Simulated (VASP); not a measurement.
Write the native input for VASP 6.6.1 that does the following.

| Quantity | Value |
| --- | --- |
| Task | single point |
| Functional | LDA |
| Potentials or basis | VASP PAW LDA potentials, release 64 (Pd, Te) |
| Cutoff | 520 eV |
| k mesh | 5 × 5 × 5 |
| Occupations | gaussian, width 0.05 eV |
| Spin | collinear spin, random start |
| Starting moments | [-0.48, 0.0] μB |
| Hubbard terms | Pd d U = 4 eV |
| Further INCAR settings | ALGO = Fast; EDIFF = 1e-07 |

The structure of TePd lies in POSCAR:

```
TePd
1.0
    4.0347723400      0.0000000000      0.0000000000
   -2.0173861700      3.4942153400      0.0000000000
    0.0000000000      0.0000000000      3.9377379000
Pd Te
1 1
Direct
    0.0000000000      0.0000000000      0.0000000000
    0.6666666667      0.3333333333      0.5000000000
```

Measurements of this composition are mostly on another form, of space group No. 194.

The input as run:

INCAR

```
SYSTEM = TePd
  PREC = Accurate
  ENCUT = 520
  EDIFF = 1E-7
  ISMEAR = 0
  SIGMA = 0.05
  LREAL = .FALSE.
  LASPH = .TRUE.
  NELM = 100
  ALGO = Fast
  ISIF = 2
  LWAVE = .FALSE.
  LCHARG = .FALSE.
  ISPIN = 2
  MAGMOM = -0.48 0
  LORBIT = 11
  LMAXMIX = 4
  LDAU = .TRUE.
  LDAUTYPE = 2
  LDAUL = 2 -1
  LDAUU = 4 0
  LDAUJ = 0 0
  LDAUPRINT = 1
```

KPOINTS

```
regular mesh
0
G
  5 5 5
  0 0 0
```

Potentials or basis: VASP PAW LDA potentials, release 64 (Pd, Te).

Launch:

```sh
$ cat potpaw_LDA.64/Pd/POTCAR potpaw_LDA.64/Te/POTCAR > POTCAR
$ mpirun -np 1 vasp_std > vasp.out
```

It gave:

```json
{
  "Pressure": "-16.7 GPa",
  "Band gap on the k mesh": "none (metal or under the smearing width)",
  "Net moment": "0.00 μB per cell",
  "Valence electrons inside the program's atomic spheres": "Pd 9.42; Te 3.17"
}
```

Caveat: the U is typed as a test and isn't derived for this compound.

Run time: 18 s on 1 thread of Intel(R) Xeon(R) Platinum 8375C CPU @ 2.90GHz (Ice Lake), with other jobs on the host, peak memory 0.16 GiB.
